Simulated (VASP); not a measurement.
# LaAs (Pm-3m) in VASP: a series of runs

LaAs is run at these levels: PBE; tasks: single point.

Everything below comes from runs of VASP 6.6.1. Logs are shortened: lines on timing, memory, paths and dates and some standing lists are left out, and cuts for length are marked.

## (1) The cell of the first run

Symmetry: Pm-3m, No. 221, cubic system. Conventional cell: a = 3.668 Å, b = 3.668 Å, c = 3.668 Å, α = 90.00°, β = 90.00°, γ = 90.00°. La (site symmetry m-3m) has 8 As at 3.18 Å and 6 La at 3.67 Å within 4.2 Å. As (site symmetry m-3m) has 8 La at 3.18 Å and 6 As at 3.67 Å within 4.2 Å.

## (2) Single point, PBE (24.67 Å³/atom)

The input, INCAR:

```
SYSTEM = LaAs
  PREC = Accurate
  ENCUT = 500
  EDIFF = 1E-6
  ISMEAR = -1
  SIGMA = 0.02
  LREAL = .FALSE.
  LASPH = .TRUE.
  NELM = 200
  ALGO = Normal
  ISIF = 2
  LWAVE = .FALSE.
  LCHARG = .FALSE.
  GGA = PE
  NBANDS = 15
  GGA_COMPAT = .FALSE.
  LMAXMIX = 6
```

The input, KPOINTS:

```
Automatic mesh
0
G
  6 6 6
  0 0 0
```

The input, POSCAR:

```
LaAs
1.0
    3.6676241900      0.0000000000      0.0000000000
    0.0000000000      3.6676241900      0.0000000000
    0.0000000000      0.0000000000      3.6676241900
La As
1 1
Direct
    0.0000000000      0.0000000000      0.0000000000
    0.5000000000      0.5000000000      0.5000000000
```

Potentials or basis: VASP PAW PBE potentials, release 64 (La, As).

Run with:

```
$ cat potpaw_PBE.64/La/POTCAR potpaw_PBE.64/As/POTCAR > POTCAR
$ mpirun -np 1 vasp_std > vasp.out
```

OUTCAR:

```text
SYSTEM = LaAs
   PREC = Accurate
   ENCUT = 500
   EDIFF = 1E-6
   ISMEAR = -1
   LREAL = .FALSE.
   LASPH = .TRUE.
   NELM = 200
   ISIF = 2
   GGA = PE

 ion  position               nearest neighbor table
   1  0.000  0.000  0.000-   2 3.18   2 3.18   2 3.18   2 3.18   2 3.18   2 3.18   2 3.18   2 3.18

   2  0.500  0.500  0.500-   1 3.18   1 3.18   1 3.18   1 3.18   1 3.18   1 3.18   1 3.18   1 3.18

  LATTYP: Found a simple cubic cell.
 ALAT       =     3.6676241900

  Lattice vectors:

 A1 = (   3.6676241900,   0.0000000000,   0.0000000000)
 A2 = (   0.0000000000,   3.6676241900,   0.0000000000)
 A3 = (   0.0000000000,   0.0000000000,   3.6676241900)

Analysis of symmetry for initial positions (statically):
=====================================================================
 Subroutine PRICEL returns:
 Original cell was already a primitive cell.

 Routine SETGRP: Setting up the symmetry group for a
 simple cubic supercell.

 Subroutine GETGRP returns: Found 48 space group operations
 (whereof 48 operations were pure point group operations)
 out of a pool of 48 trial point group operations.

The static configuration has the point symmetry O_h .

Analysis of symmetry for dynamics (positions and initial velocities):
=====================================================================
 Subroutine PRICEL returns:
 Original cell was already a primitive cell.

 Routine SETGRP: Setting up the symmetry group for a
 simple cubic supercell.

 Subroutine GETGRP returns: Found 48 space group operations
 (whereof 48 operations were pure point group operations)
 out of a pool of 48 trial point group operations.

The dynamic configuration has the point symmetry O_h .

 Subroutine INISYM returns: Found 48 space group operations
 (whereof 48 operations are pure point group operations),
 and found     1 'primitive' translations

----------------------------------------------------------------------------------------

                                     Primitive cell

  volume of cell :      49.3349

  direct lattice vectors                    reciprocal lattice vectors
     3.667624190  0.000000000  0.000000000     0.272656071  0.000000000  0.000000000
     0.000000000  3.667624190  0.000000000     0.000000000  0.272656071  0.000000000
     0.000000000  0.000000000  3.667624190     0.000000000  0.000000000  0.272656071

  length of vectors
     3.667624190  3.667624190  3.667624190     0.272656071  0.272656071  0.272656071

[... 83 lines left out ...]
   POTIM  = 0.5000    time-step for ionic-motion
   TEBEG  =    0.0;   TEEND  =   0.0 temperature during run
   PSTRESS=    0.0 pullay stress
   NELECT =      16.0000    total number of electrons
   NUPDOWN=      -1.0000    fix difference up-down
   EMIN   =  10.00;   EMAX   =-10.00  energy-range for DOS
   EFERMI =   0.00;   METHOD = LEGACY
   ISMEAR =    -1;   SIGMA  =   0.02  broadening in eV -4-tet -1-fermi 0-gaus
   EFERMI_NEDOS =   21; number of points for ismear=-14 and -15
   IALGO  =     38    algorithm
   IMIX   =      4    mixing-type and parameters
     AMIX     =   0.40;   BMIX     =  1.00
     AMIX_MAG =   1.60;   BMIX_MAG =  1.00
  volume/ion in A,a.u.               =      24.67       166.46
  Fermi-wavevector in a.u.,A,eV,Ry     =   1.124769  2.125505 17.212802  1.265105
  Thomas-Fermi vector in A             =   2.261443
   LORBIT       =      0    0 simple, 1 ext, 2 COOP (PROOUT), +10 PAW based schemes
   GGA     = PE    functional components
   LHFCALC =     F    Hartree Fock is set to
   AEXX    =    0.0000 exact exchange contribution
   IVDW    =     0    specifies the selected vdW correction
   LEPSILON=     F    determine dielectric tensor
   LRPA    =     F    only Hartree local field effects (RPA)
 non-spin polarized calculation
  energy-cutoff  :      500.00
  volume of cell :       49.33
 maximum number of plane-waves:      1273
 NGX is ok and might be reduce to    28
   NGX = 13   NGY = 13   NGZ = 13

 number of electron      15.9999999 magnetization

 Free energy of the ion-electron system (eV)
  ---------------------------------------------------
  ext. energy  EPLUGINS =         0.00000000
  ---------------------------------------------------
  free energy    TOTEN  =       -11.93102200 eV

  energy without entropy =      -11.92799412  energy(sigma->0) =      -11.92950806

 E-fermi :   8.2602     XC(G=0): -10.4636

 val. band max:        8.2540409167   @ k =   0.1667   0.0000   0.0000
 cond. band min:       8.3060258883   @ k =   0.5000   0.5000   0.0000
 fundamental gap:      0.0519849716
 Fermi energy:         8.2601982042

 k-point     1 :       0.0000    0.0000    0.0000
  band No.  band energies     occupation
      1     -24.3147      2.00000
      2      -7.6821      2.00000
      3      -7.6821      2.00000
      4      -7.6821      2.00000
      5      -2.5455      2.00000
      6       7.4325      2.00000
      7       7.4325      2.00000
      8       8.5571      0.00000
      9       8.5571      0.00000
     10       8.5571      0.00000
     11      10.5714      0.00000
     12      10.5714      0.00000
     13      10.5714      0.00000
     14      10.8714      0.00000
[... 329 lines left out ...]
      2      -8.3247      2.00000
      3      -8.3247      2.00000
      4      -8.3247      2.00000
      5      -0.5632      2.00000
      6       4.2091      2.00000
      7       4.2091      2.00000
      8       4.2091      2.00000
      9      10.6036      0.00000
     10      10.6036      0.00000
     11      10.6036      0.00000
     12      10.9229      0.00000
     13      10.9229      0.00000
     14      10.9229      0.00000
     15      11.0070      0.00000

------------------------ aborting loop because EDIFF is reached ----------------------------------------

  FORCE on cell =-STRESS in cart. coord.  units (eV):
  Direction    XX          YY          ZZ          XY          YZ          ZX
  --------------------------------------------------------------------------------------
  -------------------------------------------------------------------------------------
  Total        1.4401086      1.4401086      1.4401086      0.0000000      0.0000000      0.0000000
  in kB       46.7682749     46.7682749     46.7682749      0.0000000      0.0000000      0.0000000
  external PRESSURE =      46.7682749 kB  Pullay stress =       0.0000000 kB

 VOLUME and BASIS-vectors are now :
 -----------------------------------------------------------------------------
  energy-cutoff  :      500.00
  volume of cell :       49.33
      direct lattice vectors                 reciprocal lattice vectors
     3.667624190  0.000000000  0.000000000     0.272656071  0.000000000  0.000000000
     0.000000000  3.667624190  0.000000000     0.000000000  0.272656071  0.000000000
     0.000000000  0.000000000  3.667624190     0.000000000  0.000000000  0.272656071

 POSITION                                       TOTAL-FORCE (eV/Angst)
 -----------------------------------------------------------------------------------
      0.00000      0.00000      0.00000         0.000000      0.000000      0.000000
      1.83381      1.83381      1.83381         0.000000      0.000000      0.000000
 -----------------------------------------------------------------------------------
    total drift:                                0.000000      0.000000      0.000000

  FREE ENERGIE OF THE ION-ELECTRON SYSTEM (eV)
  ---------------------------------------------------
  free  energy   TOTEN  =       -11.9310220027 eV

  energy  without entropy=      -11.9279941249  energy(sigma->0) =      -11.92950806
```

Wall time 13 s (1 thread of Intel Xeon 8259CL, shared host); peak memory 0.14 GiB.

Results:

```
Free energy            : -11.9310 eV
Pressure               : 4.7 GPa
Band gap on the k mesh : zero (bands 8 and 9 overlap by 0.48 eV)
```

Caveat: the cell stands under pressure; the structure was generated, so it needn't be the stable form of LaAs; semilocal functionals underestimate gaps, and a narrow one can read as zero; spin-orbit coupling is left out, which moves the levels of the heavy elements.

## (3) Single point, PBE (25.45 Å³/atom)

This run uses another cell than the first one, of 25.45 Å³/atom.

The input, INCAR:

```
SYSTEM = LaAs
ALGO = Normal
EDIFF = 1E-6
ENCUT = 500
GGA = PE
GGA_COMPAT = .FALSE.
ISIF = 2
ISMEAR = -1
LASPH = .TRUE.
LCHARG = .FALSE.
LMAXMIX = 6
LREAL = .FALSE.
LWAVE = .FALSE.
NBANDS = 15
NELM = 200
PREC = Accurate
SIGMA = 0.02
```

The input, KPOINTS:

```
k-points
0
G
  6 6 6
  0 0 0
```

The input, POSCAR:

```
LaAs
1.0
    3.7062335977      0.0000000000      0.0000000000
    0.0000000000      3.7062335977      0.0000000000
    0.0000000000      0.0000000000      3.7062335977
La As
1 1
Direct
    0.0000000000      0.0000000000      0.0000000000
    0.5000000000      0.5000000000      0.5000000000
```

Potentials or basis: VASP PAW PBE potentials, release 64 (La, As).

Run with:

```
$ cat potpaw_PBE.64/La/POTCAR potpaw_PBE.64/As/POTCAR > POTCAR
$ mpirun -np 1 vasp_std > vasp.out
```

It took 13 s on 1 thread of Intel Xeon 8259CL, shared host; peak memory 0.14 GiB.

The run converged. Its results:

| Quantity | Value |
| --- | --- |
| Free energy | -11.9645 eV |
| Pressure | 2.2 GPa |
| Band gap on the k mesh | zero (bands 8 and 9 overlap by 0.40 eV) |

Levels at points of the mesh, in eV from the Fermi level:
| k point | band 5 | band 6 | band 7 | band 8 | band 9 | band 10 | band 11 | band 12 |
| --- | --- | --- | --- | --- | --- | --- | --- | --- |
| (0.00, 0.00, 0.00) | -10.70 | -0.75 | -0.75 | 0.26 | 0.26 | 0.26 | 2.22 | 2.22 |
| (0.50, 0.00, 0.00) | -9.20 | -4.15 | -0.83 | -0.83 | 0.19 | 1.66 | 2.09 | 2.23 |
| (0.50, 0.50, 0.00) | -9.76 | -1.86 | -1.86 | 0.05 | 0.45 | 2.16 | 2.16 | 2.28 |
| (0.50, 0.50, 0.50) | -8.81 | -3.90 | -3.90 | -3.90 | 2.24 | 2.24 | 2.24 | 2.54 |

Caveat: the structure was generated, so it needn't be the stable form of LaAs; semilocal functionals underestimate gaps, and a narrow one can read as zero; spin-orbit coupling is left out, which moves the levels of the heavy elements.

## (4) Single point, PBE

This run uses another cell than the first one, of 26.24 Å³/atom.

The input, INCAR:

```
ALGO = Normal
EDIFF = 1E-6
ENCUT = 500
GGA = PE
GGA_COMPAT = False
ISIF = 2
ISMEAR = -1
LASPH = True
LCHARG = False
LMAXMIX = 6
LREAL = False
LWAVE = False
NBANDS = 15
NELM = 200
PREC = Accurate
SIGMA = 0.02
```

The input, KPOINTS:

```
k-points
0
Gamma
  6 6 6
```

The input, POSCAR:

```
LaAs
1.0
    3.7440549201      0.0000000000      0.0000000000
    0.0000000000      3.7440549201      0.0000000000
    0.0000000000      0.0000000000      3.7440549201
La As
1 1
Direct
    0.0000000000      0.0000000000      0.0000000000
    0.5000000000      0.5000000000      0.5000000000
```

Run with:

```
$ cat potpaw_PBE.64/La/POTCAR potpaw_PBE.64/As/POTCAR > POTCAR
$ mpirun -np 1 vasp_std > vasp.out
```

Wall time 12 s (1 thread of Intel Xeon 8259CL, shared host); peak memory 0.14 GiB.

The run converged. Its results:

```yaml
Free_energy: -11.9749 eV
Pressure: 0.0 GPa
Band_gap_on_the_k_mesh: zero (bands 8 and 9 overlap by 0.32 eV)
```

Levels at points of the mesh, in eV from the Fermi level:
| k point | band 5 | band 6 | band 7 | band 8 | band 9 | band 10 | band 11 | band 12 |
| --- | --- | --- | --- | --- | --- | --- | --- | --- |
| (0.00, 0.00, 0.00) | -10.61 | -0.68 | -0.68 | 0.23 | 0.23 | 0.23 | 2.13 | 2.13 |
| (0.50, 0.00, 0.00) | -9.21 | -4.06 | -0.80 | -0.80 | 0.22 | 1.62 | 2.00 | 2.14 |
| (0.50, 0.50, 0.00) | -9.68 | -1.86 | -1.86 | 0.05 | 0.44 | 2.06 | 2.06 | 2.25 |
| (0.50, 0.50, 0.50) | -8.80 | -3.77 | -3.77 | -3.77 | 2.14 | 2.14 | 2.14 | 2.43 |

Caveat: the structure was generated, so it needn't be the stable form of LaAs; semilocal functionals underestimate gaps, and a narrow one can read as zero; spin-orbit coupling is left out, which moves the levels of the heavy elements.

## (5) Single point, PBE (27.03 Å³/atom)

This run uses another cell than the first one, of 27.03 Å³/atom.

The input, INCAR:

```
  PREC = Accurate
  ENCUT = 500
  EDIFF = 1E-6
  ISMEAR = -1
  SIGMA = 0.02
  LREAL = F
  LASPH = T
  NELM = 200
  ALGO = Normal
  ISIF = 2
  LWAVE = F
  LCHARG = T
  GGA = PE
  LELF = T
  LVHAR = T
  NBANDS = 15
  GGA_COMPAT = F
  LMAXMIX = 6
```

The input, KPOINTS:

```
Automatic mesh
0
Gamma
  6 6 6
```

The input, POSCAR:

```
LaAs
1.0
    3.7811271818      0.0000000000      0.0000000000
    0.0000000000      3.7811271818      0.0000000000
    0.0000000000      0.0000000000      3.7811271818
La As
1 1
Direct
    0.0000000000      0.0000000000      0.0000000000
    0.5000000000      0.5000000000      0.5000000000
```

Run with:

```
$ cat potpaw_PBE.64/La/POTCAR potpaw_PBE.64/As/POTCAR > POTCAR
$ mpirun -np 1 vasp_std > vasp.out
```

It took 12 s on 1 thread of Intel Xeon 8259CL, shared host; peak memory 0.15 GiB.

Results (log left out):

| Quantity | Value |
| --- | --- |
| Free energy | -11.9656 eV |
| Pressure | -1.9 GPa |
| Band gap on the k mesh | zero (bands 8 and 9 overlap by 0.25 eV) |

Levels at points of the mesh, in eV from the Fermi level:
| k point | band 4 | band 5 | band 6 | band 7 | band 8 | band 9 | band 10 | band 11 | band 12 | band 13 |
| --- | --- | --- | --- | --- | --- | --- | --- | --- | --- | --- |
| (0.00, 0.00, 0.00) | -16.21 | -10.52 | -0.63 | -0.63 | 0.20 | 0.20 | 0.20 | 2.03 | 2.03 | 2.03 |
| (0.50, 0.00, 0.00) | -16.12 | -9.23 | -3.98 | -0.77 | -0.77 | 0.24 | 1.58 | 1.91 | 2.04 | 2.04 |
| (0.50, 0.50, 0.00) | -16.05 | -9.61 | -1.85 | -1.85 | 0.05 | 0.42 | 1.97 | 1.97 | 2.21 | 2.21 |
| (0.50, 0.50, 0.50) | -16.70 | -8.79 | -3.65 | -3.65 | -3.65 | 2.04 | 2.04 | 2.04 | 2.32 | 2.32 |

Caveat: the structure was generated, so it needn't be the stable form of LaAs; semilocal functionals underestimate gaps, and a narrow one can read as zero; spin-orbit coupling is left out, which moves the levels of the heavy elements.

## (6) Summary

```csv
cell,gap on the mesh (eV),pressure (GPa)
"a = 3.668 Å, 2 atoms",none,4.7
"a = 3.706 Å, 2 atoms",none,2.2
"a = 3.744 Å, 2 atoms",none,0.0
"a = 3.781 Å, 2 atoms",none,-1.9
```

Alike in all rows: task single point; level PBE; potentials or basis VASP PAW PBE potentials, release 64 (La, As); no spin polarisation; k mesh 6 × 6 × 6; cutoff (eV) 500; smearing fermi-dirac 0.02 eV.

Caveats: the structure was generated, so it needn't be the stable form of LaAs; semilocal functionals underestimate gaps, and a narrow one can read as zero; spin-orbit coupling is left out, which moves the levels of the heavy elements; the cell stands under pressure (at least some runs).

Total energies depend on the potentials used, so only differences within one code and one set of settings carry meaning.

The gap in the log of VASP goes by the Fermi energy; the results here count the filled bands.